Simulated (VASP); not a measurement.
# Which face does Pt expose?, part 2 of 5

Aim: compare the low-index faces of Pt at one level of theory.

VASP 6.6.1; PBEsol; plane waves and PAW (Pt).

So far. Step 3 (The bulk reference, job self-consistent run, k-mesh …): The run ends at a pressure of -0.99 GPa.

### Step 4. Surface relaxation, 7 atoms, face Pt(111)

System of this step: Pt(111). The cell holds 7 atoms: 7 Pt. Its edges and angles: a = 2.769 Å, b = 2.769 Å, c = 28.566 Å, α = 90.0°, β = 90.0°, γ = 60.0°. It derives from Pt. 7 layers of fcc Pt, cut at this functional's lattice. Vacuum lies along c.

All atoms relax at the fixed cell.

Contents of INCAR:

```
SYSTEM = Pt
PREC = Normal
ENCUT = 320
EDIFF = 1E-05
NELM = 120
ISMEAR = 1
SIGMA = 0.15
LREAL = .FALSE.
ALGO = Fast
GGA = PS
NBANDS = 43
LORBIT = 11
LWAVE = .FALSE.
LCHARG = .FALSE.
KPAR = 4
IBRION = 2
NSW = 40
ISIF = 2
EDIFFG = -0.03
POTIM = 0.4
MAXMIX = 40
```

Contents of POSCAR:

```
Pt
1.0
    2.7691764907      0.0000000000      0.0000000000
    1.3845882454      2.3981771885      0.0000000000
    0.0000000000      0.0000000000     28.5661388200
Pt
7
Direct
    0.0000000000      0.0000000000      0.2625486100
    0.3333333300      0.3333333300      0.3416990700
    0.6666666700      0.6666666700      0.4208495400
    0.0000000000      0.0000000000      0.5000000000
    0.3333333300      0.3333333300      0.5791504600
    0.6666666700      0.6666666700      0.6583009300
    0.0000000000      0.0000000000      0.7374513900
```

Contents of KPOINTS:

```
Automatic mesh
0
Gamma
12 12 1
0 0 0
```

The projector-augmented-wave data sets are Pt (PBE family, release 64).

Command:

```sh
> mpirun -np 4 vasp_std
```

Log:

```text
[banner, memory and clock lines left out]
running    4 mpi-ranks, on    1 nodes
 distrk:  each k-point on    1 cores,    4 groups
 distr:  one band on    1 cores,    1 groups

 POSCAR found type information on POSCAR Pt
 POSCAR found :  1 types and       7 ions
 [... a notice as in an earlier step ...]

 LDA part: xc-table for (Slater+PW92), standard interpolation
 POSCAR, INCAR and KPOINTS ok, starting setup
 FFT: planning ... GRIDC
 FFT: planning ... GRID_SOFT
 FFT: planning ... GRID
 WAVECAR not read
 entering main loop
       N       E                     dE             d eps       ncg     rms          rms(c)
DAV:   1     0.359022147359E+03    0.35902E+03   -0.26172E+04  1650   0.998E+02
DAV:   2    -0.313111689764E+02   -0.39033E+03   -0.37060E+03  1978   0.255E+02
DAV:   3    -0.498111075380E+02   -0.18500E+02   -0.17252E+02  1990   0.510E+01
DAV:   4    -0.504654572775E+02   -0.65435E+00   -0.61952E+00  1988   0.920E+00
DAV:   5    -0.504810434626E+02   -0.15586E-01   -0.15443E-01  1873   0.149E+00    0.328E+01
RMM:   6    -0.535745976339E+02   -0.30936E+01   -0.79927E+00  1638   0.138E+01    0.310E+01
RMM:   7    -0.654055801317E+02   -0.11831E+02   -0.17280E+01  1748   0.134E+01    0.340E+01
RMM:   8    -0.651382517624E+02    0.26733E+00   -0.17906E+01  1740   0.161E+01    0.319E+01
RMM:   9    -0.533204070140E+02    0.11818E+02   -0.56664E+00  1643   0.987E+00    0.185E+01
RMM:  10    -0.518644255205E+02    0.14560E+01   -0.99151E+00  1743   0.115E+01    0.178E+01
RMM:  11    -0.478950239833E+02    0.39694E+01   -0.25517E+00  1647   0.652E+00    0.863E+00
RMM:  12    -0.475780685399E+02    0.31696E+00   -0.58106E-01  1659   0.250E+00    0.616E+00
RMM:  13    -0.473013985977E+02    0.27667E+00   -0.20753E-01  1677   0.165E+00    0.331E+00
RMM:  14    -0.473541003986E+02   -0.52702E-01   -0.70369E-02  1707   0.758E-01    0.393E+00
RMM:  15    -0.475009294612E+02   -0.14683E+00   -0.17959E-01  1844   0.158E+00    0.593E+00
RMM:  16    -0.473226804019E+02    0.17825E+00   -0.21014E-02  1651   0.614E-01    0.327E+00
RMM:  17    -0.472647840931E+02    0.57896E-01   -0.14610E-02  1670   0.461E-01    0.102E+00
RMM:  18    -0.472619768394E+02    0.28073E-02   -0.31679E-03  1757   0.189E-01    0.619E-01
RMM:  19    -0.472586679514E+02    0.33089E-02   -0.18629E-03  1660   0.157E-01    0.241E-01
RMM:  20    -0.472585243455E+02    0.14361E-03   -0.44730E-04  1763   0.654E-02    0.195E-01
RMM:  21    -0.472583076146E+02    0.21673E-03   -0.24457E-04  1624   0.607E-02    0.141E-01
RMM:  22    -0.472581368462E+02    0.17077E-03   -0.13791E-04  1580   0.440E-02    0.811E-02
RMM:  23    -0.472581271285E+02    0.97178E-05   -0.55840E-05  1313   0.249E-02
   1 F= -.47258127E+02 E0= -.47255589E+02  d E =-.472581E+02
 curvature:   0.00 expect dE= 0.000E+00 dE for cont linesearch  0.000E+00
 trial: gam= 0.00000 g(F)=  0.462E-02 g(S)=  0.000E+00 ort = 0.000E+00 (trialstep = 0.100E+01)
 search vector abs. value=  0.462E-02
 bond charge predicted
       N       E                     dE             d eps       ncg     rms          rms(c)
DAV:   1    -0.472601289449E+02   -0.19921E-02   -0.10184E+00  1704   0.387E+00    0.222E-01
RMM:   2    -0.472608779062E+02   -0.74896E-03   -0.10065E-02  1646   0.564E-01    0.262E-01
RMM:   3    -0.472609105654E+02   -0.32659E-04   -0.16122E-03  1687   0.214E-01    0.119E-01
RMM:   4    -0.472610243131E+02   -0.11375E-03   -0.47598E-04  1656   0.106E-01    0.926E-02
RMM:   5    -0.472609737157E+02    0.50597E-04   -0.13503E-04  1631   0.546E-02    0.292E-02
RMM:   6    -0.472610632954E+02   -0.89580E-04   -0.56897E-05  1257   0.307E-02    0.421E-02
RMM:   7    -0.472610690929E+02   -0.57975E-05   -0.12189E-05   937   0.145E-02
   2 F= -.47261069E+02 E0= -.47258617E+02  d E =-.294196E-02
[...]
3 F= -.47261247E+02 E0= -.47258825E+02  d E =-.311961E-02
 curvature:  -0.62 expect dE=-0.227E-03 dE for cont linesearch -0.340E-07
 trial: gam= 0.08292 g(F)=  0.367E-03 g(S)=  0.000E+00 ort =-0.159E-04 (trialstep = 0.105E+01)
 search vector abs. value=  0.396E-03
 bond charge predicted
       N       E                     dE             d eps       ncg     rms          rms(c)
DAV:   1    -0.472615099195E+02   -0.27138E-03   -0.91964E-02  1676   0.116E+00    0.691E-02
RMM:   2    -0.472616127401E+02   -0.10282E-03   -0.80982E-04  1650   0.164E-01    0.129E-01
RMM:   3    -0.472615802088E+02    0.32531E-04   -0.14508E-04  1613   0.640E-02    0.270E-02
RMM:   4    -0.472615920445E+02   -0.11836E-04   -0.33348E-05  1065   0.275E-02    0.270E-02
RMM:   5    -0.472615903389E+02    0.17056E-05   -0.12405E-05   896   0.166E-02
   4 F= -.47261590E+02 E0= -.47259190E+02  d E =-.343602E-03
 trial-energy change:   -0.000344  1 .order   -0.000298   -0.000383   -0.000212
 step:   1.4489(harm=  2.3512)  dis= 0.00375  next Energy=   -47.261634 (dE=-0.387E-03)
 reached required accuracy - stopping structural energy minimisation
```

It took 33 s on 4 MPI ranks of AMD EPYC 7R43, shared host; peak memory 0.62 GiB.

Parts of OUTCAR (step 4):

```text
  LATTYP: Found a hexagonal cell.
 ALAT       =     2.7691764907
 C/A-ratio  =    10.3157523241

 Subroutine GETGRP returns: Found 12 space group operations
 (whereof 12 operations were pure point group operations)

The static configuration has the point symmetry D_3d.

 Found     19 irreducible k-points:

   k-points           NKPTS =     19   k-points in BZ     NKDIM =     19   number of bands    NBANDS=     43

   dimension x,y,z NGX =    12 NGY =   12 NGZ =  126
   dimension x,y,z NGXF=    24 NGYF=   24 NGZF=  252

   ENCUT  =  320.0 eV  23.52 Ry    4.85 a.u.   4.04  4.04 41.67*2*pi/ulx,y,z

   NELECT =      70.0000    total number of electrons

 E-fermi :   3.5808

 k-point     1 :       0.0000    0.0000    0.0000
  band No.  band energies     occupation
    ...
     38       3.4216      2.06076
     39       3.4216      2.06076
     40       3.5820      0.98713
     41       3.6041      0.74075
     42       3.6041      0.74074
     43       3.8918     -0.01252

 k-point     2 :       0.0833    0.0000    0.0000
  band No.  band energies     occupation
    ...
     36       2.5883      2.00000
     37       2.9723      2.00000
     38       2.9802      2.00000
     39       3.4306      2.05061
     40       3.6207      0.56675
     41       3.7118     -0.01289
     42       4.6980     -0.00000
     43       5.1939     -0.00000

  Total       -5.3484502     -5.3484502     -1.0548967     -0.0000000     -0.0000000      0.0000000
  in kB      -45.1705205    -45.1705205     -8.9091666     -0.0000000     -0.0000000      0.0000000
  external PRESSURE =     -33.0834025 kB  Pullay stress =       0.0000000 kB

  energy-cutoff  :      320.00
  volume of cell :      189.71
      direct lattice vectors                 reciprocal lattice vectors
     2.769176491  0.000000000  0.000000000     0.361118189 -0.208491684  0.000000000
     1.384588245  2.398177189  0.000000000     0.000000000  0.416983368  0.000000000
     0.000000000  0.000000000 28.566138820     0.000000000  0.000000000  0.035006481

 POSITION                                       TOTAL-FORCE (eV/Angst)
 -----------------------------------------------------------------------------------
      0.00000      0.00000      7.49404        -0.000000     -0.000000     -0.000117
      1.38459      0.79939      9.77212         0.000000      0.000000      0.026535
      2.76918      1.59878     12.02382         0.000000      0.000000      0.029666
      2.76918      0.00000     14.28307        -0.000000      0.000000      0.000000
      1.38459      0.79939     16.54232        -0.000000     -0.000000     -0.029666
      2.76918      1.59878     18.79402        -0.000000     -0.000000     -0.026535
      1.38459      2.39818     21.07209         0.000000      0.000000      0.000117
 -----------------------------------------------------------------------------------
    total drift:                                0.000000      0.000000      0.000000

  FREE ENERGIE OF THE ION-ELECTRON SYSTEM (eV)
  ---------------------------------------------------
  free  energy   TOTEN  =       -47.2615903389 eV

  energy  without entropy=      -47.2543879709  energy(sigma->0) =      -47.25918955

 total charge
# of ion       s       p       d       tot
------------------------------------------
    1        0.632   0.473   8.002   9.108
    2        0.626   0.607   8.035   9.268
    3        0.636   0.622   8.032   9.291
    4        0.636   0.621   8.039   9.296
    5        0.636   0.622   8.032   9.291
    6        0.626   0.607   8.035   9.268
    7        0.632   0.473   8.002   9.108
--------------------------------------------------
tot          4.425   4.027  56.177  64.630

[... 1 part as in an earlier step ...]

[... 7 further parts left out ...]
```

The run keeps the 12 symmetry operations of its start, so it cannot find a distortion of lower symmetry.

Step by step:

```
step  energy less that of the first step (eV)  largest force (eV/Å)
   1                                   0.0000                0.2130
   2                                  -0.0029                0.0528
   3                                  -0.0031                0.0686
   4                                  -0.0035                0.0297
```

The atoms that moved most (Å):

```
atom     dx     dy      dz  length
 Pt2  0.000  0.000   0.011   0.011
 Pt6  0.000  0.000  -0.011   0.011
 Pt1  0.000  0.000  -0.006   0.006
 Pt7  0.000  0.000   0.006   0.006
```

The relaxed structure:

```xyz
7
Lattice="2.7692 0.0000 0.0000 1.3846 2.3982 0.0000 0.0000 0.0000 28.5661" Properties=species:S:1:pos:R:3
Pt    0.0000    0.0000    7.4940
Pt    1.3846    0.7994    9.7721
Pt    2.7692    1.5988   12.0238
Pt    0.0000    0.0000   14.2831
Pt    1.3846    0.7994   16.5423
Pt    2.7692    1.5988   18.7940
Pt    0.0000    0.0000   21.0721
```

Numbers from this step:

```yaml
electronic_cycles: 38
electrons: 70
free_energy_toten: -47.26 eV
energy_at_zero_smearing: -47.26 eV
fermi_energy: 3.581 eV
```

The run ended after 4 ionic steps, 0.003 eV below its first step, once the forces on the free atoms met EDIFFG = -0.03.

(Part 2 of 5 ends here.)

[Lines on the potential files, build, host, timing and source positions are cut from VASP's logs without a mark.]

[Logs are printed without paths, hosts, clocks, repeated set-up lines and the standing remarks that a program may print on its own settings, such as how far it seeks lower states.]

[Hosts, paths, dates, database ids (printed as entryN), source tags and the programs' standing remarks are cut or masked in the printed files.]

[Runs that stopped without an error message from VASP are left out.]

[In band tables of VASP the shares of atoms and orbitals are scaled to a sum of 1 inside the atoms' spheres.]
